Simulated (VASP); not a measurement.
# zigzag Ru chain, bond 2.672 A: magnetic orders

Aim: compare collinear orders of zigzag Ru chain, bond 2.672 A.

Calculated with VASP 6.6.1; PBEsol, DFT+U (Ru d 2 eV), spin-polarised, from parallel moments; plane waves and PAW (Ru_pv), in the first sound run; inputs show where later runs differ.

Report form: the programs' logs are mostly left out.

### 1. Starting point

The cell holds 4 atoms: 4 Ru. Its edges and angles: a = 12.000 Å, b = 12.000 Å, c = 6.413 Å, α = 90.0°, β = 90.0°, γ = 90.0°. It derives from Ru (zigzag Ru chain, bond 2.672 A), repeated 1×1×2. model lattice. Vacuum lies along a and b. The structure's axis is c.

Structure file:

```xyz
4
Lattice="12.0000 0.0000 0.0000 0.0000 12.0000 0.0000 0.0000 0.0000 6.4128" Properties=species:S:1:pos:R:3
Ru    4.9312    6.0000    0.0000
Ru    4.9312    6.0000    3.2064
Ru    7.0688    6.0000    1.6032
Ru    7.0688    6.0000    4.8096
```

### 2. Magnetic order, start order fm, signs ++++

Each run starts from other signs of the moments at the same geometry and cutoff; gentle mixing helps it keep them. Any wave vector in a name is a fraction of the reciprocal vectors of the first cell as typed.

Contents of INCAR:

```
SYSTEM = Ru
PREC = Normal
ENCUT = 350
EDIFF = 1E-06
NELM = 150
ISMEAR = 1
SIGMA = 0.05
LREAL = .FALSE.
ALGO = Normal
GGA = PS
NBANDS = 42
ISPIN = 2
MAGMOM = 1 1 1 1
LDAU = .TRUE.
LDAUTYPE = 2
LDAUL = 2
LDAUU = 2
LDAUJ = 0
LDAUPRINT = 1
LASPH = .TRUE.
LMAXMIX = 4
LORBIT = 11
LWAVE = .FALSE.
LCHARG = .TRUE.
NCORE = 2
AMIX = 0.2
BMIX = 1E-04
AMIX_MAG = 0.8
BMIX_MAG = 1E-04
```

Contents of POSCAR:

```
Ru
1.0
   12.0000000000      0.0000000000      0.0000000000
    0.0000000000     12.0000000000      0.0000000000
    0.0000000000      0.0000000000      6.4128000000
Ru
4
Direct
    0.4109333333      0.5000000000      0.0000000000
    0.4109333333      0.5000000000      0.5000000000
    0.5890666667      0.5000000000      0.2500000000
    0.5890666667      0.5000000000      0.7500000000
```

Contents of KPOINTS:

```
Automatic mesh
0
Gamma
1 1 7
0 0 0
```

Potentials, in the order of the species: Ru_pv (PBE family, release 64).

Launch:

```sh
$ mpirun -np 2 vasp_std
```

The job ended after 44 s (2 MPI ranks of Intel Xeon 6975P-C (Granite Rapids), shared host; peak memory 0.54 GiB; 77 s of CPU time).

A U on the itinerant d states of such a compound is hard to justify; it moves the bands at the Fermi level and favours large moments. The PAW data sets were made with PBE, which is usual practice but a small mismatch for other functionals.

Numbers from this step:

```
electronic cycles                                 : 22
electrons                                         : 56
free energy (TOTEN)                               : -15.55 eV
Fermi energy                                      : -3.045 eV
moment of the cell, from the last line of the log : 12.26 μB
metallic                                          : yes
```

Spin moment in the PAW sphere by atom:

| atom | spin moment in the PAW sphere (μB) |
| --- | --- |
| Ru1 | 2.73 |
| Ru2 | 2.73 |
| Ru3 | 2.73 |
| Ru4 | 2.73 |

Force by atom:

| atom | x (eV/Å) | y (eV/Å) | z (eV/Å) | size |
| --- | --- | --- | --- | --- |
| Ru1 | 2.73 | 0.00 | 0.00 | 2.73 |
| Ru2 | 2.73 | 0.00 | 0.00 | 2.73 |
| Ru3 | -2.73 | 0.00 | 0.00 | 2.73 |
| Ru4 | -2.73 | 0.00 | 0.00 | 2.73 |

Spin density in the ca plane at fractional y = 0.500, with atoms of Ru within 0.2 Å of it.

Values in e/Å³, 13 rows by 16 columns, each cell a mean:
```
0.0 0.0 0.0 0.0 0.0 0.0 0.0 0.0 0.0 0.0 0.0 0.0 0.0 0.0 0.0 0.0
0.0 0.0 0.0 0.0 0.0 0.0 0.0 0.0 0.0 0.0 0.0 0.0 0.0 0.0 0.0 0.0
0.0 0.0 0.0 0.0 0.0 0.0 0.0 0.0 0.0 0.0 0.0 0.0 0.0 0.0 0.0 0.0
0.0 0.0 0.0 0.0 0.0 0.0 0.0 0.0 0.0 0.0 0.0 0.0 0.0 0.0 0.0 0.0
0.0 0.1 0.2 0.5 0.6 0.3 0.1 0.0 0.0 0.1 0.2 0.5 0.6 0.3 0.1 0.0
0.0 0.1 0.4 1.1 1.4 0.7 0.2 0.0 0.0 0.1 0.4 1.1 1.4 0.7 0.2 0.0
0.3 0.1 0.0 0.1 0.1 0.0 0.0 0.2 0.3 0.1 0.0 0.1 0.1 0.0 0.0 0.2
1.5 0.8 0.2 0.0 0.0 0.1 0.5 1.2 1.5 0.8 0.2 0.0 0.0 0.1 0.5 1.2
0.4 0.2 0.1 0.0 0.0 0.1 0.1 0.3 0.4 0.2 0.1 0.0 0.0 0.1 0.1 0.3
0.0 0.0 0.0 0.0 0.0 0.0 0.0 0.0 0.0 0.0 0.0 0.0 0.0 0.0 0.0 0.0
0.0 0.0 0.0 0.0 0.0 0.0 0.0 0.0 0.0 0.0 0.0 0.0 0.0 0.0 0.0 0.0
0.0 0.0 0.0 0.0 0.0 0.0 0.0 0.0 0.0 0.0 0.0 0.0 0.0 0.0 0.0 0.0
0.0 0.0 0.0 0.0 0.0 0.0 0.0 0.0 0.0 0.0 0.0 0.0 0.0 0.0 0.0 0.0
```
Columns run along c (6.4 Å), rows up along a (12.0 Å). Atoms in or near the plane, at fractional coordinates: Ru at (0.00, 0.41), Ru at (0.50, 0.41), Ru at (0.25, 0.59), Ru at (0.75, 0.59).

Valence density in the ca plane at fractional y = 0.500, with atoms of Ru within 0.2 Å of it. It is the smooth field of the valence electrons, not physical close to the nuclei.

Values in e/Å³, 13 rows by 16 columns, each cell a mean:
```
0.0 0.0 0.0 0.0 0.0 0.0 0.0 0.0 0.0 0.0 0.0 0.0 0.0 0.0 0.0 0.0
0.0 0.0 0.0 0.0 0.0 0.0 0.0 0.0 0.0 0.0 0.0 0.0 0.0 0.0 0.0 0.0
0.0 0.0 0.0 0.0 0.0 0.0 0.0 0.0 0.0 0.0 0.0 0.0 0.0 0.0 0.0 0.0
0.0 0.0 0.1 0.1 0.1 0.1 0.0 0.0 0.0 0.0 0.1 0.1 0.1 0.1 0.0 0.0
0.1 0.2 1.0 2.8 3.3 1.8 0.5 0.1 0.1 0.2 1.0 2.7 3.3 1.8 0.4 0.1
0.2 0.4 2.1 5.6 6.4 3.9 0.9 0.3 0.2 0.4 2.1 5.6 6.4 3.9 0.9 0.3
1.4 0.9 0.5 0.6 0.7 0.5 0.6 1.2 1.4 0.9 0.5 0.6 0.7 0.5 0.6 1.2
7.2 4.3 0.9 0.2 0.2 0.4 2.4 6.2 7.2 4.3 1.0 0.3 0.2 0.4 2.3 6.3
1.8 1.0 0.3 0.1 0.1 0.2 0.6 1.5 1.8 1.0 0.3 0.1 0.1 0.2 0.5 1.5
0.0 0.0 0.0 0.0 0.0 0.0 0.0 0.0 0.0 0.0 0.0 0.0 0.0 0.0 0.0 0.0
0.0 0.0 0.0 0.0 0.0 0.0 0.0 0.0 0.0 0.0 0.0 0.0 0.0 0.0 0.0 0.0
0.0 0.0 0.0 0.0 0.0 0.0 0.0 0.0 0.0 0.0 0.0 0.0 0.0 0.0 0.0 0.0
0.0 0.0 0.0 0.0 0.0 0.0 0.0 0.0 0.0 0.0 0.0 0.0 0.0 0.0 0.0 0.0
```
Columns run along c (6.4 Å), rows up along a (12.0 Å). Atoms in or near the plane, at fractional coordinates: Ru at (0.00, 0.41), Ru at (0.50, 0.41), Ru at (0.25, 0.59), Ru at (0.75, 0.59).

The largest moment at the end is 2.73 μB, and the moments of the cell sum to 12.26 μB.

### 3. Magnetic order, start order AFM 1, signs ++--

This step: PBEsol, DFT+U (Ru d 2 eV), spin-polarised, from moments of both signs; plane waves and PAW (Ru_pv) (VASP 6.6.1).

Changes to INCAR since step 2:

```diff
@@ -12,3 +12,3 @@
 ISPIN = 2
-MAGMOM = 1 1 1 1
+MAGMOM = 1 1 -1 -1
 LDAU = .TRUE.
```

POSCAR is that of step 2.

KPOINTS is that of step 2.

Launch:

```sh
$ mpirun -np 2 vasp_std
```

Wall time 54 s (2 MPI ranks); peak memory 0.55 GiB; 94 s of CPU time.

Numbers from this step:

```
electronic cycles       : 25
free energy (TOTEN)     : -14.14 eV
energy at zero smearing : -14.14 eV
Fermi energy            : -2.807 eV
```

Spin moment in the PAW sphere by atom:

| atom | spin moment in the PAW sphere (μB) |
| --- | --- |
| Ru1 | 2.18 |
| Ru2 | 2.18 |
| Ru3 | -2.18 |
| Ru4 | -2.18 |

Force by atom:

| atom | x (eV/Å) | y (eV/Å) | z (eV/Å) | size |
| --- | --- | --- | --- | --- |
| Ru1 | 1.86 | 0.00 | 0.00 | 1.86 |
| Ru2 | 1.86 | 0.00 | 0.00 | 1.86 |
| Ru3 | -1.86 | 0.00 | 0.00 | 1.86 |
| Ru4 | -1.86 | 0.00 | 0.00 | 1.86 |

Spin density in the ca plane at fractional y = 0.500, with atoms of Ru within 0.2 Å of it.

Ten even steps from '_' (-1.3 e/Å³) to '@' (1.2 e/Å³), each cell a mean:
```
++++++++++++++++++++++++++++++++++++
++++++++++++++++++++++++++++++++++++
++++++++++++++++++++++++++++++++++++
++++++++++++++++++++++++++++++++++++
++++++++++++++++++++++++++++++++++++
++++++++++++++++++++++++++++++++++++
++++++++++++++++++++++++++++++++++++
++++++========++++++++++========++++
++++==------====++++++==------====++
++==--::____::==++++==--::____::==++
++====--::::--==++++====--..::--==++
++++++========++++++++++========++++
****++++++++++++******++++++++++++**
@@%%**++++++++##@@@@%%**++++++++##@@
@@##**++++++++##%%@@##**++++++++##%%
**++++++++++++++****++++++++++++++**
++++++++++++++++++++++++++++++++++++
++++++++++++++++++++++++++++++++++++
++++++++++++++++++++++++++++++++++++
++++++++++++++++++++++++++++++++++++
++++++++++++++++++++++++++++++++++++
++++++++++++++++++++++++++++++++++++
++++++++++++++++++++++++++++++++++++
++++++++++++++++++++++++++++++++++++
```
Columns run along c (6.4 Å), rows up along a (12.0 Å). Atoms in or near the plane, at fractional coordinates: Ru at (0.00, 0.41), Ru at (0.50, 0.41), Ru at (0.25, 0.59), Ru at (0.75, 0.59).

Valence density in the ca plane at fractional y = 0.500, with atoms of Ru within 0.2 Å of it. It is the smooth field of the valence electrons, not physical close to the nuclei.

Ten steps, logarithmic in the rise over the least value, from '_' (0.0 e/Å³) to '@' (7.8 e/Å³), each cell a mean:
```
____________________________________
____________________________________
____________________________________
____________________________________
____________________________________
____________________________________
______........__________........____
....::--====::........::--====::....
::::++##%%%%**--::::::==##%%%%**--::
::--**@@@@@@%%++::::--**@@@@@@%%++::
::--++%%@@@@##==--::--++%%@@@@##==--
----==++**++==--------==++**++==----
##**==--------++####**==--------++##
@@@@**--::::==##@@@@@@**--::--==##@@
@@%%**--::::==##@@@@%%**--::::==##@@
##**==::....::++**##**--::....--==**
::::....__......::::::....__......::
____________________________________
____________________________________
____________________________________
____________________________________
____________________________________
____________________________________
____________________________________
```
Columns run along c (6.4 Å), rows up along a (12.0 Å). Atoms in or near the plane, at fractional coordinates: Ru at (0.00, 0.41), Ru at (0.50, 0.41), Ru at (0.25, 0.59), Ru at (0.75, 0.59).

A spacing of under 0.3 eV between levels on this mesh is not given as a gap, since the run was smeared as a metal.

The largest moment at the end is 2.18 μB, and the moments of the cell sum to 0.00 μB.

### 4. Magnetic order, start order AFM 2, signs +-+-

Changes to INCAR since step 3:

```diff
@@ -12,3 +12,3 @@
 ISPIN = 2
-MAGMOM = 1 1 -1 -1
+MAGMOM = 1 -1 1 -1
 LDAU = .TRUE.
@@ -23,3 +23,3 @@
 LWAVE = .FALSE.
-LCHARG = .TRUE.
+LCHARG = .FALSE.
 NCORE = 2
```

POSCAR is that of step 3.

KPOINTS is that of step 3.

Launch:

```sh
$ mpirun -np 2 vasp_std
```

Run time: 2.1 min. Hardware: 2 MPI ranks; peak memory 0.58 GiB.

Spin moment in the PAW sphere by atom:

| atom | spin moment in the PAW sphere (μB) |
| --- | --- |
| Ru1 | 2.50 |
| Ru2 | -2.50 |
| Ru3 | 2.50 |
| Ru4 | -2.50 |

The largest moment at the end is 2.50 μB, and the moments of the cell sum to 0.00 μB.

### 5. Magnetic order, start order ferri 3, signs +++-

Changes to INCAR since step 4:

```diff
@@ -12,3 +12,3 @@
 ISPIN = 2
-MAGMOM = 1 -1 1 -1
+MAGMOM = 1 1 1 -1
 LDAU = .TRUE.
```

POSCAR is that of step 4.

KPOINTS is that of step 4.

Launch:

```sh
$ mpirun -np 2 vasp_std
```

It took 63 s on 2 MPI ranks; peak memory 0.55 GiB.

The largest moment at the end is 2.56 μB, and the moments of the cell sum to 5.15 μB.

### 6. Side by side

Times are for 2 MPI ranks of Intel Xeon 6975P-C (Granite Rapids), shared host. The series side by side:

| no. | start order | energy at zero smearing (eV) | moment of the cell, from the last line of the log (μB) | time | memory (GiB) |
| --- | --- | --- | --- | --- | --- |
| 1 | fm | -15.55 | 12.26 | 44 s | 0.54 |
| 2 | afm 1 | -14.14 | 0 | 54 s | 0.55 |
| 3 | afm 2 | -14.09 | 0 | 2.1 min | 0.58 |
| 4 | ferri 3 | -14.93 | 5.146 | 63 s | 0.55 |

### 7. No spin polarisation

This step: PBEsol, DFT+U (Ru d 2 eV); plane waves and PAW (Ru_pv) (VASP 6.6.1).

A run without spin shows what magnetism as such gains.

Changes to INCAR since step 5:

```diff
@@ -10,5 +10,3 @@
 GGA = PS
-NBANDS = 42
-ISPIN = 2
-MAGMOM = 1 1 1 -1
+NBANDS = 34
 LDAU = .TRUE.
```

POSCAR is that of step 5.

KPOINTS is that of step 5.

Launch:

```sh
$ mpirun -np 2 vasp_std
```

The job ended after 34 s (2 MPI ranks; peak memory 0.44 GiB; 60 s of CPU time).

A U on the itinerant d states of such a compound is hard to justify; it moves the bands at the Fermi level.

This step gave:

```
electronic cycles       : 36
free energy (TOTEN)     : -10.56 eV
energy at zero smearing : -10.56 eV
Fermi energy            : -3.372 eV
```

Force by atom:

| atom | x (eV/Å) | y (eV/Å) | z (eV/Å) | size |
| --- | --- | --- | --- | --- |
| Ru1 | 3.66 | 0.00 | 0.00 | 3.66 |
| Ru2 | 3.66 | 0.00 | 0.00 | 3.66 |
| Ru3 | -3.66 | 0.00 | 0.00 | 3.66 |
| Ru4 | -3.66 | 0.00 | 0.00 | 3.66 |

Energy at zero smearing: -10.55711 eV.

### 8. Summary

This step: collinear magnetic orders, PBEsol, DFT+U (Ru d 2 eV); plane waves and PAW (VASP 6.6.1).

No new run; the numbers come from the runs before.

Numbers from this step:

* mean moment in the lowest run: 2.725 μB

Orders, by row:

| order | signs | energy above the lowest (meV/magnetic atom) | total moment (μB) | mean moment on carriers (μB) | gap on the mesh (eV) | signs at the end, of the atoms given a moment |
| --- | --- | --- | --- | --- | --- | --- |
| fm | ++++ | 0 | 12.26 | 2.725 | 0 | ++++ |
| afm 1 | ++-- | 353 | 0 | 2.177 | 0.2192 | ++-- |
| afm 2 | +-+- | 365.4 | 0 | 2.501 | 0 | +-+- |
| ferri 3 | +++- | 155.4 | 5.146 | 2.377 | 0 | +++- |
| nm |  | 1248 | 0 | 0 | 0 | - |

### 9. Magnetic order, other settings

This step: PBEsol, DFT+U (Ru d 2 eV), spin-polarised, from parallel moments; plane waves and PAW (Ru_pv) (VASP 6.6.1).

The run is repeated with some settings moved, to see what they change.

Contents of INCAR:

```
SYSTEM = Ru
PREC = Normal
ENCUT = 300
EDIFF = 1E-05
NELM = 120
ISMEAR = 0
SIGMA = 0.3
LREAL = .FALSE.
ALGO = Fast
GGA = PS
NBANDS = 39
ISPIN = 2
MAGMOM = 1 1 1 1
LDAU = .TRUE.
LDAUTYPE = 2
LDAUL = 2
LDAUU = 2
LDAUJ = 0
LDAUPRINT = 1
LASPH = .TRUE.
LMAXMIX = 4
LORBIT = 11
LWAVE = .FALSE.
LCHARG = .FALSE.
NCORE = 2
NELMDL = -8
```

POSCAR is that of step 7.

KPOINTS is that of step 7.

Launch:

```sh
$ mpirun -np 2 vasp_std
```

Wall time 54 s (2 MPI ranks); peak memory 0.48 GiB.

Settings moved on purpose: NELMDL = -8, ENCUT = 300, ISMEAR = 0 and SIGMA = 0.3. The run ended without an error; the comparison shows what it cost.

Against the run that it repeats, EDIFF, NBANDS, ALGO and AMIX also differ.

Side by side:

| quantity | this run | the run it repeats | difference |
| --- | --- | --- | --- |
| energy at zero smearing (eV) | -15.595 | -15.549 | -0.0459 |
| free energy (TOTEN) (eV) | -15.701 | -15.549 | -0.152 |
| Fermi energy (eV) | -2.9867 | -3.0453 | 0.0586 |
| moment of the cell, from the last line of the log (μB) | 12.328 | 12.258 | 0.0701 |
| electronic cycles | 33 | 22 | 11 |

One result that differs is the free energy (TOTEN), -15.7 eV against -15.5 eV.

The total energy moves by -11.5 meV an atom.

### 10. What came out

| Item | Value |
| --- | --- |
| mean moment in the lowest run | 2.73 μB |

In words: The lowest run started as fm and holds 2.73 μB on average over the atoms that were given a moment; the next state, from ferri 3, lies 155.4 meV a magnetic atom higher. It ends with the signs ++++ and a net moment of 12.26 μB a cell: all moments parallel. Only these collinear orders were tried, and their comparison leaves spin-orbit coupling out. U on a cell of metallic elements alone is a test of sensitivity more than a model of the material.

[Lines on the potential files, build, host, timing and source positions are cut from VASP's logs without a mark.]

[Logs are printed without paths, hosts, clocks, repeated set-up lines and the standing remarks that a program may print on its own settings, such as how far it seeks lower states.]

[Hosts, paths, dates, database ids (printed as entryN), source tags and the programs' standing remarks are cut or masked in the printed files.]

[Runs that stopped without an error message from VASP are left out.]

[In band tables of VASP the shares of atoms and orbitals are scaled to a sum of 1 inside the atoms' spheres.]
